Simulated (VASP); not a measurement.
Level of theory: PBE GGA, VASP's PBE PAW potentials (set 64) (plane waves; VASP).

VASP input:

POSCAR:
```
Ga
9.060
  0.2494481236  -0.4227373068   0.0000000000
  0.2494481236   0.4227373068   0.0000000000
  0.0000000000   0.0000000000   0.5000000000
Ga
4
direct
  0.1408560000   0.8318190000   0.9167150000
  0.3432360000   0.6689900000   0.4222750000
  0.6712640000   0.3562580000   0.5693590000
  0.8446430000   0.1429330000   0.0916510000
```

### INCAR
```
SYSTEM = Ga
PREC = Accurate; ENCUT = 300; LREAL = .FALSE.
LASPH = .TRUE.
EDIFF = 1E-6; NELM = 100; ALGO = Normal
LMAXMIX = 4
ISMEAR = 0; SIGMA = 0.272
GGA = PE
ISIF = 2
LWAVE = .FALSE.; LCHARG = .FALSE.
```

KPOINTS:
```
Automatic mesh
0
Gamma
4 4 4
0 0 0
```

POTCAR, in this order: Ga_d (PBE.64 set). Program: vasp_std.

At this cut-off the stress carries a Pulay error, which pulls relaxed volumes low.

### Question
Estimate the energy per atom (σ→0), pressure, largest force, band gap (on the k-mesh).

### Answer

The energy per atom (σ→0) is -281.2 kJ/mol of atoms. The band gap (on the k-mesh) is none (metal, semimetal or under 0.01 eV) and the pressure is 2.21 GPa. The largest force is 0.439 eV/Å.

File OSZICAR:
```
...
DAV:   7    -0.116759582986E+02    0.14938E-01   -0.77165E-02  2934   0.422E+00    0.311E-01
DAV:   8    -0.116747080518E+02    0.12502E-02   -0.14646E-02  2505   0.442E+00    0.674E-02
DAV:   9    -0.116749533569E+02   -0.24531E-03   -0.44995E-03  2703   0.165E+00    0.356E-02
DAV:  10    -0.116750916284E+02   -0.13827E-03   -0.13135E-03  2535   0.418E-01    0.175E-02
DAV:  11    -0.116751027705E+02   -0.11142E-04   -0.14743E-04  2717   0.409E-01    0.692E-03
DAV:  12    -0.116751072937E+02   -0.45232E-05   -0.51362E-05  3739   0.163E-01    0.265E-03
DAV:  13    -0.116751079181E+02   -0.62443E-06   -0.69312E-06  2648   0.367E-02
   1 F= -.11675108E+02 E0= -.11655887E+02  d E =-.384423E-01
```

The structure is a typed Ga crystal (Cmce). The cell was not relaxed at this level, atoms are displaced from their ideal sites. The k-mesh is coarse (spacing up to 0.40 per Å, 2π included), so the numbers may not be converged in it.
